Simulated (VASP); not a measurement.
Consider the following.

```
Mg
1.0
    1.60520    -2.78029     0.00000
    1.60520     2.78029     0.00000
    0.00000     0.00000     5.11355
Mg
2
Direct
  0.33333   0.66667   0.25000
  0.66667   0.33333   0.75000
```

All values below come from PBE GGA, VASP's PBE PAW potentials (set 64) (plane waves; VASP). Settings: 480 eV cut-off, 18×18×10 Γ-centred mesh, first-order Methfessel-Paxton smearing of 0.10 eV, potentials Mg.

Each row applies one change to this cell, which was relaxed at other settings and keeps the small stress of the first row; at a fixed cut-off the stress holds a Pulay part, so it need not integrate to ΔE exactly. Stress is in GPa, positive when the cell is compressed.

```json
[
 {"change": "none", "ΔE (meV/atom)": "0.0", "σxx": "-0.14", "σyy": "-0.14", "σzz": "0.46", "largest shear component, with its sign (GPa)": "0.00", "largest force (eV/Å)": "0.000"},
 {"change": "uniaxial strain of +0.5 % along z", "ΔE (meV/atom)": "-0.2", "σxx": "-0.27", "σyy": "-0.27", "σzz": "0.16", "largest shear component, with its sign (GPa)": "0.00", "largest force (eV/Å)": "0.000"},
 {"change": "uniaxial strain of -0.5 % along z", "ΔE (meV/atom)": "0.4", "σxx": "-0.01", "σyy": "-0.01", "σzz": "0.80", "largest shear component, with its sign (GPa)": "0.00", "largest force (eV/Å)": "0.000"},
 {"change": "uniaxial strain of +1.0 % along z", "ΔE (meV/atom)": "-0.2", "σxx": "-0.39", "σyy": "-0.39", "σzz": "-0.13", "largest shear component, with its sign (GPa)": "0.00", "largest force (eV/Å)": "0.000"},
 {"change": "uniaxial strain of -1.0 % along z", "ΔE (meV/atom)": "1.2", "σxx": "0.10", "σyy": "0.10", "σzz": "1.18", "largest shear component, with its sign (GPa)": "0.00", "largest force (eV/Å)": "0.000"},
 {"change": "uniaxial strain of +1.5 % along z", "ΔE (meV/atom)": "-0.1", "σxx": "-0.49", "σyy": "-0.49", "σzz": "-0.44", "largest shear component, with its sign (GPa)": "0.00", "largest force (eV/Å)": "0.000"},
 {"change": "uniaxial strain of -1.5 % along z", "ΔE (meV/atom)": "2.2", "σxx": "0.22", "σyy": "0.22", "σzz": "1.58", "largest shear component, with its sign (GPa)": "0.00", "largest force (eV/Å)": "0.000"},
 {"change": "uniaxial strain of +2.0 % along z", "ΔE (meV/atom)": "0.4", "σxx": "-0.57", "σyy": "-0.57", "σzz": "-0.79", "largest shear component, with its sign (GPa)": "0.00", "largest force (eV/Å)": "0.000"},
 {"change": "uniaxial strain of -2.0 % along z", "ΔE (meV/atom)": "3.5", "σxx": "0.33", "σyy": "0.33", "σzz": "2.02", "largest shear component, with its sign (GPa)": "0.00", "largest force (eV/Å)": "0.000"},
 {"change": "uniaxial strain of +2.5 % along z", "ΔE (meV/atom)": "1.1", "σxx": "-0.65", "σyy": "-0.65", "σzz": "-1.12", "largest shear component, with its sign (GPa)": "0.00", "largest force (eV/Å)": "0.000"},
 {"change": "uniaxial strain of -2.5 % along z", "ΔE (meV/atom)": "5.1", "σxx": "0.43", "σyy": "0.43", "σzz": "2.52", "largest shear component, with its sign (GPa)": "0.00", "largest force (eV/Å)": "0.000"},
 {"change": "uniaxial strain of +3.0 % along z", "ΔE (meV/atom)": "2.0", "σxx": "-0.74", "σyy": "-0.74", "σzz": "-1.40", "largest shear component, with its sign (GPa)": "0.00", "largest force (eV/Å)": "0.000"},
 {"change": "uniaxial strain of -3.0 % along z", "ΔE (meV/atom)": "7.1", "σxx": "0.53", "σyy": "0.53", "σzz": "3.02", "largest shear component, with its sign (GPa)": "0.00", "largest force (eV/Å)": "0.000"}
]
```

Failed runs are left out, and for metals the shear rows, which the mesh's noise covers.

The compound is Mg in the hcp structure.
